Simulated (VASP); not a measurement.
Results of a VASP single-point calculation on TlI (strained zincblende)

POSCAR

```
Tl I
 1.0000000000000000
     0.0000000000000000    3.9433031815000001    3.9433031815000001
     3.9180660411999999    0.0000000000000000    3.9433031815000001
     3.9180660411999999    3.9433031815000001    0.0000000000000000
 Tl  I
   1   1
Cartesian
  0.0000000000000000  0.0000000000000000  0.0000000000000000
  1.9590330206000000  1.9716515907500001  1.9716515907500001
```

| Quantity | Value |
| --- | --- |
| gap between bands v and c | 2.92 eV |
| least direct gap | 3.12 eV |

Band v is the last that the valence electrons fill when counted band by band, and c is the next. Levels in eV from the top of v:

```csv
point,v−1,v,c,c+1
Γ,-1.12,-1.11,4.03,4.04
X,-1.61,-0.19,2.93,5.55
K,-1.52,-0.11,3.48,4.97
L,-1.31,-0.82,4.35,4.45
W,-1.65,0.00,4.03,4.06
```

Problem. Which of these levels of theory gave these results?
A. PBEsol
B. PBE0
C. LDA
D. PBE with spin–orbit coupling
E. PBE
F. r²SCAN
G. HSE06

Solution. F.

The INCAR was:

```
LELF = .TRUE.
PREC = Accurate
ISMEAR = 0
ALGO = Normal
EDIFF = 1E-7
NSW = 0
NELM = 120
ENCUT = 520
IBRION = -1
LWAVE = .FALSE.
LCHARG = .TRUE.
METAGGA = R2SCAN
LASPH = .TRUE.
LREAL = .FALSE.
SIGMA = 0.01
ISIF = 2
NBANDS = 17
```

Run time: the r2SCAN single point behind this (2 atoms in its input) needed 7.1 min on one MPI rank of Intel Xeon Platinum 8488C. Launch command: `mpirun -np 1 vasp_std`. The host was shared, so the time is rough.
